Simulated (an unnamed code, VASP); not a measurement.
# HfGe in two plane-wave programs, part 2 of 2

Wanted: the spread between two codes on one cell, functional and k mesh. The cell is invented: As first built, before any earlier steps moved the atoms: it takes the Zr structure with all of its atoms replaced by other elements, volume scaled by an estimate. It may not be a known or stable phase. The cell comes out of the VASP series on this material, whose earlier steps may have relaxed, scaled or displaced it; both programs get it as it stands.

VASP 6.6.1 and the unnamed code.

So far: The starting structure; VASP: band structure, PBE; the unnamed code: band structure, PBE; Side by side.

### Step 5. VASP: electric field gradients, PBE

Level of this step: PBE; plane waves and PAW (Hf_pv, Ge_d); invented cell (VASP).

Field gradients test the density near the nuclei, where the PAW reconstruction matters most.

The input, INCAR:

```
SYSTEM = HfGe
PREC = Accurate
ENCUT = 410
EDIFF = 1E-07
NELM = 100
ISMEAR = 0
SIGMA = 0.05
LREAL = .FALSE.
ALGO = Normal
GGA = PE
NBANDS = 18
LORBIT = 11
LWAVE = .FALSE.
LCHARG = .FALSE.
LEFG = .TRUE.
LASPH = .TRUE.
```

The input, POSCAR:

```
HfGe
1.0
    1.9695974400     -2.4874511500      0.0000000000
    1.9695974400      2.4874511500      0.0000000000
    0.0000000000      0.0000000000      3.8373207900
Hf Ge
1 1
Direct
    0.5000000000      0.5000000000      0.0000000000
    0.0000000000      0.0000000000      0.5000000000
```

The input, KPOINTS:

```
Automatic mesh
0
Gamma
7 7 6
0 0 0
```

Potentials, in the order of the species: Hf_pv and Ge_d (PBE family, release 64).

Command:

```sh
mpirun -np 1 vasp_std
```

Numbers of over 12 decimals in the logs are rounded to 6 here.

Log:

```text
[... set-up lines as in an earlier step ...]
 entering main loop
       N       E                     dE             d eps       ncg     rms          rms(c)
DAV:   1     0.122594543211E+03    0.12259E+03   -0.11593E+04  2506   0.260E+03
DAV:   2    -0.377426401668E+01   -0.12637E+03   -0.12340E+03  2416   0.450E+02
DAV:   3    -0.157285249142E+02   -0.11954E+02   -0.11846E+02  2768   0.952E+01
DAV:   4    -0.159896562123E+02   -0.26113E+00   -0.26067E+00  2718   0.145E+01
[...]
DAV:  12    -0.153662582117E+02    0.21467E-06   -0.83582E-07  2570   0.661E-03    0.209E-02
DAV:  13    -0.153662579577E+02    0.25399E-06   -0.39420E-07  2412   0.558E-03    0.777E-04
DAV:  14    -0.153662579561E+02    0.16230E-08   -0.25610E-08  1250   0.149E-03
ion   1
     0.0000000     0.0000000     0.0000000    -0.4942742     0.0000000     1.9707066
     0.0000654     0.0000000     0.0000000    -0.4942742     0.0000000     1.9707066
     0.0000901     0.0000000     0.0000000    -0.4942742     0.0000000     1.9707066
     0.0001241     0.0000000     0.0000000    -0.4942742     0.0000000     1.9707066
[...]
0.0000000     0.0000000     0.0000000     8.8739828     0.0000000    61.9239819
     0.0000654     0.0000000     0.0000000     8.8312196     0.0000000    61.8675586
     0.0000901     0.0000000     0.0000000     8.8094392     0.0000000    61.8397468
     0.0001241     0.0000000     0.0000000     8.7753574     0.0000000    61.7967781
     0.0001709     0.0000000     0.0000000     8.7222507     0.0000000    61.7306669

ion   2
     0.0000000     0.0000000     0.0000000     0.2464961     0.0000000     0.3688904
     0.0000487     0.0000000     0.0000000     0.2464961     0.0000000     0.3688904
     0.0000636     0.0000000     0.0000000     0.2464961     0.0000000     0.3688904
     0.0000831     0.0000000     0.0000000     0.2464962     0.0000000     0.3688905
     0.0001085     0.0000000     0.0000000     0.2464962     0.0000000     0.3688906

     0.0000000     0.0000000     0.0000000    77.4840483     0.0000000   107.8319813
     0.0000487     0.0000000     0.0000000    77.4811987     0.0000000   107.8280527
     0.0000636     0.0000000     0.0000000    77.4798685     0.0000000   107.8262218
     0.0000831     0.0000000     0.0000000    77.4778647     0.0000000   107.8234652
     0.0001085     0.0000000     0.0000000    77.4748627     0.0000000   107.8193372

   1 F= -.15366258E+02 E0= -.15365955E+02  d E =-.606685E-03
```

From OUTCAR (step 5):

```text
  Total        0.0053510      0.0067266     -0.0016946      0.0000000      0.0000000      0.0000000
  in kB        0.2280093      0.2866245     -0.0722105      0.0000000      0.0000000      0.0000000
  external PRESSURE =       0.1474744 kB  Pullay stress =       0.0000000 kB

 POSITION                                       TOTAL-FORCE (eV/Angst)
 -----------------------------------------------------------------------------------
      1.96960      0.00000      0.00000         0.000000      0.000000      0.000000
      0.00000      0.00000      1.91866        -0.000000     -0.000000      0.000000
 -----------------------------------------------------------------------------------
    total drift:                               -0.000000     -0.000000     -0.000000

  FREE ENERGIE OF THE ION-ELECTRON SYSTEM (eV)
  ---------------------------------------------------
  free  energy   TOTEN  =       -15.3662579561 eV

  energy  without entropy=      -15.3656512706  energy(sigma->0) =      -15.36595461

[... 1 part as in an earlier step ...]

[... 2 further parts left out ...]
[key lines of the parts left out:]
E-fermi :   6.4928
```

The run ends at a pressure of 0.01 GPa.

### Step 6. The unnamed code: electric field gradients, PBE

The same cell, functional, mesh and smearing now go to the unnamed code, which takes its cutoff from its data sets.

The cell comes out of the VASP series on this material, whose earlier steps may have relaxed, scaled or displaced it; both programs get it as it stands.

The input, input.yaml:

```yaml
crystal:
  lattice:
    - [1.96959744, -2.48745115, 0.0]
    - [1.96959744, 2.48745115, 0.0]
    - [0.0, 0.0, 3.83732079]
  atoms:
    - { symbol: Hf, position: [0.5, 0.5, 0.0] }
    - { symbol: Ge, position: [0.0, 0.0, 0.5] }
hamiltonian:
  xc: pbe
  pseudopotentials: { kind: paw }
kpoints:
  mp_grid: { grid: [7, 7, 6] }
scf:
  occupations: { method: gaussian, width: 0.05 }
  n_extra_bands: 4
output:
  forces: true
  stress: true
  eigenvalues: true
  efg: {}
  write_density: true
  write_potential: true
  elf: true
  volumetric_format: npy
```

Command:

```sh
dft run input.yaml --threads 2 --pin off --max-ram 4608MiB --backend cpu --events-out ev --progress --plain --runs-dir out
```

Log:

```text
[...]
Hf: output.efg is read without spin–orbit coupling, which moves field gradients at and beside such atoms by some per cent and up to a factor of two; PAW files take it under magnetization.noncollinear and magnetization.spin_orbit
[...]
Crystal: 2 atoms, lattice volume = 37.600 Å³
[...]
--- Band table (eV; the first three rows and the last of 64) ---
  k-point 0: bands = [... 16 lower, 6.0435, 15.4130, 16.6623, 17.1346, 20.3670, 20.7678, 20.7732, 21.5162]
  k-point 1: bands = [... 16 lower, 6.3699, 14.0289, 16.7451, 17.9604, 18.7658, 20.6247, 20.8653, 22.5563]
  k-point 2: bands = [... 16 lower, 7.2243, 12.0138, 16.9233, 17.6466, 19.1017, 19.9861, 21.0548, 23.6526]
  k-point 63: bands = [... 16 lower, 10.9573, 13.3583, 13.8076, 14.3165, 19.3793, 21.2020, 21.3096, 22.3250]
[key lines of the parts left out:]
SCF converged after 6 iterations
Free energy (F): -20017.260078 eV
Fermi energy:    17.581311 eV
P = ⅓ Tr σ = 0.5992 GPa (5.992 kbar)
```

Elapsed: 3.3 s, on 2 threads of Arm Neoverse V2, shared host; peak memory 0.43 GiB.

The run ends at a pressure of 0.60 GPa.

### Step 7. Side by side

What differs besides the data sets and the points named for the pairs above, as far as they apply: the unnamed code adds the response of the frozen cores to the gradients, VASP leaves it out. Total energies have different zeros and are not compared.

Both answers:

```tsv
quantity	unnamed code	VASP	difference
pressure (GPa)	0.60	0.01	+0.58
Vzz at Hf1 (V/Å²)	-74.0	72.3	-146.4
Vzz at Ge2 (V/Å²)	170.3	164.8	+5.5
```

### Step 8. Summary of results

```json
{"r.m.s. difference of levels near the Fermi level (band structure, PBE)": "8.4 meV", "difference in pressure (band structure, PBE)": "0.57 GPa", "difference in Vzz at Hf1 (electric field gradients, PBE)": "-146 V/Å²", "difference in pressure (electric field gradients, PBE)": "0.58 GPa"}
```

In words: The difference in pressure is 0.58 GPa (electric field gradients, PBE), within the 1 GPa picked in this series as the mark of a large difference. How closely two codes agree says nothing of how well the functional describes the real material.

[Lines on the potential files, build, host, timing and source positions are cut from VASP's logs without a mark.]

[Logs are printed without paths, hosts, clocks, repeated set-up lines and the standing remarks that a program may print on its own settings, such as how far it seeks lower states.]

[Hosts, paths, dates, database ids (printed as entryN), source tags and the programs' standing remarks are cut or masked in the printed files.]
